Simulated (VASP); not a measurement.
Calculation: HSE06 screened hybrid, VASP's PBE PAW potentials (set 64) (plane waves; VASP).

Input for VASP

### KPOINTS
```
K-points
0
G
 1 1 1
```

### INCAR
```
LASPH=.TRUE.   # aspherical one-centre terms
HFSCREEN=0.2   # 1/Angstrom
PRECFOCK=Fast
PREC=Normal
LMAXMIX=4
ISPIN=2   # spin-polarised
SYSTEM=Ga31SnAs32
SIGMA=0.05   # width (eV)
LHFCALC=.TRUE.
EDIFF=1E-5   # SCF stop (eV)
LREAL=Auto
LWAVE=.FALSE.
NELMIN=4
ENCUT=400
NELM=50   # most electronic steps
GGA=PE   # PBE
ISYM=0
LORBIT=10
AEXX=0.25
NUPDOWN=1
LCHARG=.FALSE.
ISMEAR=0
ALGO=Normal
NELECT=255.0
MAGMOM=64*0.0156
ISIF=0
```

POSCAR:
```
Ga31SnAs32
11.522210
  1.0000000366   0.0000000000   0.0000000000
  0.0000000000   1.0000000366   0.0000000000
  0.0000000000   0.0000000000   1.0000000366
Ga As Sn
31 32 1
Cart
  0.5000357870   0.0001213567   0.0001998938
  0.7503154867   0.2495582520   0.0003074309
  0.7503242895   0.0000988329   0.2497902031
  0.9999973856   0.0000013390   0.0000003994
  0.2498554861   0.2497460684   0.0001224150
  0.4999501732   0.4999197918   0.0001600875
  0.7503167354   0.7503446264   0.9999025987
  0.2498297699   0.0001576475   0.2498477837
  0.4978975296   0.2474973042   0.2475107112
  0.7529892209   0.5027749664   0.2470459963
  0.4999696955   0.0000764652   0.4999567075
  0.7529831250   0.2471391402   0.5026302863
  0.7503117726   0.9999599987   0.7502891433
  0.9999435640   0.5000322158   0.0002625579
  0.2496107439   0.7504133906   0.0003089977
  0.0000164555   0.2497827853   0.2497989394
  0.2473225163   0.4977328943   0.2472936932
  0.5027276243   0.7530118221   0.2470557649
  0.9998919128   0.9999823683   0.5000406217
  0.2471771769   0.2472748482   0.4978536584
  0.7526586928   0.7526284638   0.4979572430
  0.2496932914   0.0001154466   0.7503337315
  0.5025819534   0.2470021745   0.7531132163
  0.7531895493   0.4972990548   0.7532568268
  0.0001148088   0.7503813283   0.2497849443
  0.0000460573   0.4999673498   0.4999388551
  0.2470704654   0.7530273931   0.5025985773
  0.0001761997   0.2496175377   0.7503318885
  0.2465336000   0.5028250272   0.7535284395
  0.4973551162   0.7531240387   0.7531859659
  0.9998304331   0.7504594552   0.7502755644
  0.6251650749   0.1246142607   0.1247794389
  0.8754221402   0.3747560088   0.1246562309
  0.8754543960   0.1245957828   0.3747720518
  0.1249416817   0.1249627019   0.1249591794
  0.3749813983   0.3749405557   0.1245087075
  0.6250788368   0.6251300555   0.1242632039
  0.8750451665   0.8750731361   0.1249449321
  0.3749837352   0.1245608452   0.3750015627
  0.6318332579   0.3688680380   0.3688413404
  0.8756996331   0.6252237672   0.3750254547
  0.6250350151   0.1243435138   0.6250793074
  0.8758152956   0.3748957383   0.6251586133
  0.8750550892   0.1249375649   0.8750688512
  0.1245360794   0.6252247991   0.1246605997
  0.3747501175   0.8755620388   0.1246414164
  0.1244464473   0.3749604555   0.3749358709
  0.3685245435   0.6319054938   0.3685509656
  0.6251653602   0.8756613535   0.3750549503
  0.1245350405   0.1244844808   0.6252325240
  0.3677482732   0.3683819338   0.6326424590
  0.6315856929   0.6315085455   0.6324340260
  0.8753136521   0.8754365951   0.6252110166
  0.3747260165   0.1244984616   0.8755520547
  0.6251406105   0.3748363774   0.8758883263
  0.8755955899   0.6253147643   0.8755866069
  0.1245570936   0.8755942043   0.3747785486
  0.1241911300   0.6252021515   0.6250579080
  0.3749182477   0.8757584277   0.6251170817
  0.1243802196   0.3746806279   0.8757373540
  0.3748242325   0.6252042270   0.8759486314
  0.6252460372   0.8756196943   0.8755722598
  0.1249271012   0.8750786057   0.8750629178
  0.4995093471   0.5000195078   0.5008835269
```

POTCAR, in this order: Ga As Sn (PBE.64 set). Program: vasp_gam. Read from the step before: WAVECAR.

Output

OSZICAR:
```
       N       E                     dE             d eps       ncg     rms          rms(c)
DAV:   1    -0.317260955221E+03   -0.31726E+03   -0.22220E+01   648   0.124E+01    0.138E+01
DAV:   2    -0.317402415408E+03   -0.14146E+00   -0.63856E-01   738   0.141E+00    0.924E+00
DAV:   3    -0.317352104596E+03    0.50311E-01   -0.32206E-02   756   0.318E-01    0.543E+00
DAV:   4    -0.317336040637E+03    0.16064E-01   -0.14516E-02   747   0.203E-01    0.309E+00
DAV:   5    -0.317336675206E+03   -0.63457E-03   -0.68618E-03   729   0.140E-01    0.175E+00
DAV:   6    -0.317345272765E+03   -0.85976E-02   -0.54567E-03   711   0.132E-01    0.994E-01
DAV:   7    -0.317348864181E+03   -0.35914E-02   -0.47259E-03   711   0.118E-01    0.550E-01
DAV:   8    -0.317348332821E+03    0.53136E-03   -0.13992E-03   720   0.659E-02    0.297E-01
DAV:   9    -0.317348105907E+03    0.22691E-03   -0.33334E-04   720   0.335E-02    0.159E-01
DAV:  10    -0.317348048640E+03    0.57266E-04   -0.88926E-05   729   0.179E-02    0.846E-02
DAV:  11    -0.317348039873E+03    0.87674E-05   -0.21896E-05   414   0.946E-03
   1 F= -.31734804E+03 E0= -.31734761E+03  d E =-.858418E-03  mag=     1.0000
```

File OUTCAR:
```
------------------------ aborting loop because EDIFF is reached ----------------------------------------
  volume of cell :     1529.70
      direct lattice vectors                 reciprocal lattice vectors
    11.522210422  0.000000000  0.000000000     0.086788903  0.000000000  0.000000000
     0.000000000 11.522210422  0.000000000     0.000000000  0.086788903  0.000000000
     0.000000000  0.000000000 11.522210422     0.000000000  0.000000000  0.086788903
  FREE ENERGIE OF THE ION-ELECTRON SYSTEM (eV)
  ---------------------------------------------------
  free  energy   TOTEN  =      -317.3480398728 eV

  energy  without entropy=     -317.3471814544  energy(sigma->0) =     -317.34761066

  exchange ACFDT corr.  =         0.00000000  see jH, gK, PRB 81, 115126

 total charge

# of ion       s       p       d       tot
------------------------------------------
    1        1.080   1.184   0.135   2.399
    2        1.080   1.177   0.135   2.391
    3        1.080   1.177   0.135   2.391
    4        1.079   1.175   0.134   2.389
    5        1.080   1.177   0.135   2.391
    6        1.080   1.177   0.135   2.392
    7        1.080   1.177   0.135   2.392
    8        1.080   1.176   0.135   2.391
    9        1.082   1.180   0.136   2.398
   10        1.082   1.181   0.136   2.399
   11        1.080   1.177   0.135   2.392
   12        1.082   1.183   0.136   2.400
   13        1.079   1.177   0.135   2.391
   14        1.080   1.184   0.136   2.399
   15        1.080   1.177   0.135   2.391
   16        1.080   1.177   0.135   2.391
   17        1.082   1.180   0.136   2.398
   18        1.082   1.181   0.136   2.399
   19        1.080   1.183   0.135   2.399
   20        1.082   1.181   0.136   2.398
   21        1.082   1.180   0.136   2.398
   22        1.080   1.177   0.135   2.392
   23        1.082   1.182   0.136   2.400
   24        1.082   1.182   0.136   2.400
   25        1.080   1.176   0.135   2.391
   26        1.080   1.177   0.135   2.392
   27        1.082   1.182   0.136   2.400
   28        1.080   1.177   0.135   2.392
   29        1.082   1.182   0.136   2.401
   30        1.082   1.182   0.136   2.400
   31        1.080   1.177   0.135   2.392
   32        1.209   1.616   0.026   2.850
   33        1.209   1.616   0.026   2.850
   34        1.209   1.615   0.026   2.850
   35        1.209   1.612   0.025   2.847
   36        1.209   1.616   0.026   2.850
   37        1.209   1.616   0.026   2.851
   38        1.209   1.613   0.025   2.847
   39        1.209   1.615   0.026   2.850
   40        1.220   1.594   0.026   2.839
   41        1.209   1.615   0.026   2.850
   42        1.209   1.616   0.026   2.850
   43        1.209   1.616   0.026   2.851
   44        1.209   1.613   0.025   2.847
   45        1.209   1.616   0.026   2.851
   46        1.209   1.616   0.026   2.850
   47        1.209   1.615   0.026   2.850
   48        1.219   1.595   0.026   2.840
   49        1.209   1.615   0.026   2.850
   50        1.209   1.616   0.026   2.850
   51        1.220   1.593   0.026   2.839
   52        1.220   1.593   0.026   2.839
   53        1.209   1.616   0.026   2.851
   54        1.209   1.615   0.026   2.850
   55        1.209   1.615   0.026   2.850
   56        1.209   1.615   0.026   2.850
   57        1.209   1.616   0.026   2.850
   58        1.209   1.616   0.026   2.850
   59        1.209   1.616   0.026   2.851
   60        1.209   1.616   0.026   2.850
   61        1.209   1.616   0.026   2.850
   62        1.209   1.615   0.026   2.850
   63        1.209   1.613   0.025   2.847
   64        1.320   1.727   0.192   3.239
--------------------------------------------------
tot         73.551  89.882   5.207 168.640

 magnetization (x)

# of ion       s       p       d       tot
------------------------------------------
    1       -0.001   0.003   0.003   0.004
    2       -0.001   0.002   0.003   0.003
    3       -0.001   0.002   0.003   0.004
    4       -0.001   0.002   0.003   0.004
    5       -0.001   0.002   0.003   0.004
    6       -0.001   0.003   0.003   0.004
    7       -0.001   0.002   0.003   0.004
    8       -0.001   0.003   0.003   0.004
    9       -0.001   0.003   0.003   0.005
   10       -0.001   0.003   0.003   0.005
   11       -0.001   0.003   0.003   0.004
   12       -0.001   0.001   0.003   0.002
   13       -0.001   0.002   0.003   0.003
   14       -0.001   0.003   0.003   0.005
   15       -0.001   0.003   0.003   0.004
   16       -0.001   0.003   0.003   0.004
   17       -0.001   0.004   0.003   0.005
   18       -0.001   0.003   0.003   0.004
   19       -0.001   0.003   0.003   0.004
   20       -0.001   0.003   0.003   0.004
   21       -0.001   0.003   0.003   0.004
...
```
(Selected blocks of OUTCAR.)

File OUTCAR:
```
 val. band max:        1.9404452781   @ k =   0.0000   0.0000   0.0000

 cond. band min:       2.1356457490   @ k =   0.0000   0.0000   0.0000


 Fermi energy:         2.1665858547

 spin component 1

 k-point     1 :       0.0000    0.0000    0.0000
  band No.  band energies     occupation
      1     -11.6210      1.00000
      2     -10.7885      1.00000
      3     -10.7207      1.00000
      4     -10.7188      1.00000
      5     -10.7150      1.00000
      6     -10.6869      1.00000
      7     -10.6861      1.00000
      8     -10.1334      1.00000
      9     -10.1012      1.00000
     10     -10.0956      1.00000
     11     -10.0904      1.00000
     12     -10.0146      1.00000
     13     -10.0107      1.00000
     14     -10.0097      1.00000
     15     -10.0038      1.00000
     16     -10.0030      1.00000
     17     -10.0025      1.00000
     18     -10.0020      1.00000
     19      -9.9991      1.00000
     20      -9.8997      1.00000
     21      -9.8987      1.00000
     22      -9.8965      1.00000
     23      -9.8909      1.00000
     24      -9.2312      1.00000
     25      -9.2305      1.00000
     26      -9.2254      1.00000
     27      -9.1314      1.00000
     28      -9.1300      1.00000
     29      -9.1292      1.00000
     30      -9.1206      1.00000
     31      -9.1191      1.00000
     32      -9.1188      1.00000
     33      -5.7091      1.00000
     34      -5.1857      1.00000
     35      -5.1811      1.00000
     36      -5.0756      1.00000
     37      -4.9864      1.00000
     38      -4.9841      1.00000
     39      -4.9821      1.00000
     40      -4.9664      1.00000
     41      -4.9648      1.00000
     42      -4.9543      1.00000
     43      -4.9378      1.00000
     44      -4.9271      1.00000
     45      -4.9219      1.00000
     46      -4.1789      1.00000
     47      -3.9704      1.00000
     48      -3.9649      1.00000
     49      -3.9604      1.00000
...
```

The cell is charged, with a uniform compensating background. The supercell is sampled at Γ alone, which is coarse: total energies, pressure and levels can be off, energies of defects by several tenths of an eV. Unless said otherwise, spin-orbit coupling is left out, though it shifts the bands of the heavy elements here.

The cell is a supercell with a defect, built from GaAs (zinc blende): Sn_Ga, charge +2. Sn on a Ga site is a single donor, so the second missing electron leaves a hole in the valence band, spread over the As atoms, and not a localised +2 state of the defect. The "cond. band min" printed above is this empty valence level in the spin-down channel, so its distance to the "val. band max" isn't the band gap. The cell's shape comes from a PBE relaxation.
